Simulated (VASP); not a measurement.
Here is the system:

```
CELL_PARAMETERS angstrom
      3.89397     0.00000     0.00000
      0.00000     3.89397     0.00000
      0.00000     0.00000     8.48805
ATOMIC_POSITIONS crystal
  Hf 0.50000 0.00000 0.73863
  Hf 0.00000 0.50000 0.26137
  Sb 0.50000 0.00000 0.38107
  Sb 0.00000 0.50000 0.61893
  Sb 0.00000 0.00000 0.00000
  Pd 0.50000 0.50000 0.00000
```

Method: PBEsol GGA, VASP's PBE PAW potentials (set 64) (plane waves; VASP). Numerical set-up: 400 eV cut-off, 9×9×4 Γ-centred mesh, tetrahedra with Blöchl corrections, potentials Hf_pv Sb Pd.

Unless said otherwise, spin-orbit coupling is left out, though it shifts the bands of the heavy elements here.

### Question
Tabulate the total density of states (states/eV per cell) against energy (eV; zero at the valence-band maximum or, without a gap, the Fermi level).

### Answer

```
E (eV)  DOS (states/eV)
------  ---------------
-9.93              2.63
-9.55              2.83
-9.26              1.61
-8.88              2.09
-8.59              5.12
-8.21              0.00
-7.82              0.00
-7.54              0.00
-7.15              0.00
-6.87              0.00
-6.48              0.00
-6.20              0.23
-5.81              0.86
-5.43              1.54
-5.14              3.02
-4.76              5.07
-4.47              6.29
-4.09              6.51
-3.71              3.33
-3.42              7.04
-3.04              3.06
-2.75              2.82
-2.37              3.94
-1.98              4.57
-1.70              5.46
-1.31              4.85
-1.03              5.73
-0.64              4.44
-0.26              4.05
0.03               2.13
0.41               3.39
0.70               3.78
1.08               1.19
1.37               1.57
1.75               2.10
```
The table stops here because only 27 bands were computed for 45 electrons: higher up, states are missing, and towards the top of the table the values may already be too low.
Within 2 eV below the Fermi level the largest weight inside VASP's projection spheres is Hf d, then Sb p.

The structure comes from a computed database's Hf2Sb3Pd entry (P-4m2); how it stands against other phases isn't given here. It was relaxed first. The electron count is odd and the run is not spin-polarised, which forces a metal.
